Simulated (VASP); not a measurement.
VASP runs on La2Cu2I (space group P-6m2) share one base input (LDA (Ceperley-Alder, Perdew-Zunger), plane waves, VASP's LDA PAW potentials (set 64)) and change the settings named in each case.

### POSCAR
```
La2Cu2I
4.287440
  1.0000000000   0.0000000000   0.0000000000
 -0.5000000000   0.8660254138   0.0000000000
  0.0000000000   0.0000000000   2.0236807979
La Cu I
2 2 1
Cartesian
 -0.0000005000   0.5773505645   0.4157854567
 -0.0000005000   0.5773505645   1.6078953411
  0.5000005000   0.2886748492   0.0000000000
  0.0000000000   0.0000000000   0.0000000000
  0.0000000000   0.0000000000   1.0118403989
```

INCAR:
```
SYSTEM = La2Cu2I
PREC = Accurate; ENCUT = 300; LREAL = .FALSE.
LASPH = .TRUE.
EDIFF = 1E-6; NELM = 100; ALGO = Normal
LMAXMIX = 6
ISMEAR = -1; SIGMA = 0.1
ISIF = 2
LWAVE = .FALSE.; LCHARG = .FALSE.
```

File KPOINTS:
```
Automatic
0
gamma
7 7 3
0 0 0
```

POTCAR, in this order: La Cu I (LDA.64 set). Program: vasp_std.

```tsv
change	E(σ→0) (eV/atom)	pressure (GPa)	−TS (eV)
base run	-5.0784	-4.43	-0.1191
GGA = PS, POTCAR La Cu I (PBE.64 set)	-4.7912	-2.61	-0.1150
GGA_COMPAT = .FALSE., LNONCOLLINEAR = .TRUE., LSORBIT = .TRUE., MAGMOM = 0.0 0.0 0.0 0.0 0.0 0.0 0.0 0.0 0.0 0.0 0.0 0.0 0.0 0.0 0.0, program vasp_ncl	-5.2305	-4.57	-0.1191
KPOINTS 3×3×2 Γ-centred mesh	-5.0481	-4.30	-0.1850
LDAU = .TRUE., LDAUJ = 0 0 0, LDAUL = -1 2 -1, LDAUTYPE = 2, LDAUU = 0 4.0 0	[?]	[?]	[?]
```

**Question.** What belongs in the gaps?

**Answer.** 
- LDAU = .TRUE., LDAUJ = 0 0 0, LDAUL = -1 2 -1, LDAUTYPE = 2, LDAUU = 0 4.0 0, E(σ→0) (eV/atom): -4.4847
- LDAU = .TRUE., LDAUJ = 0 0 0, LDAUL = -1 2 -1, LDAUTYPE = 2, LDAUU = 0 4.0 0, pressure (GPa): -4.31
- LDAU = .TRUE., LDAUJ = 0 0 0, LDAUL = -1 2 -1, LDAUTYPE = 2, LDAUU = 0 4.0 0, −TS (eV): -0.1317

Energies of different potentials or functionals have different zeros.  Unless said otherwise, spin-orbit coupling is left out, though it shifts the bands of the heavy elements here.

The structure comes from a computed database's La2Cu2I entry (P-6m2); how it stands against other phases isn't given here. The cell was not relaxed at this level. The electron count is odd and the run is not spin-polarised, which forces a metal.
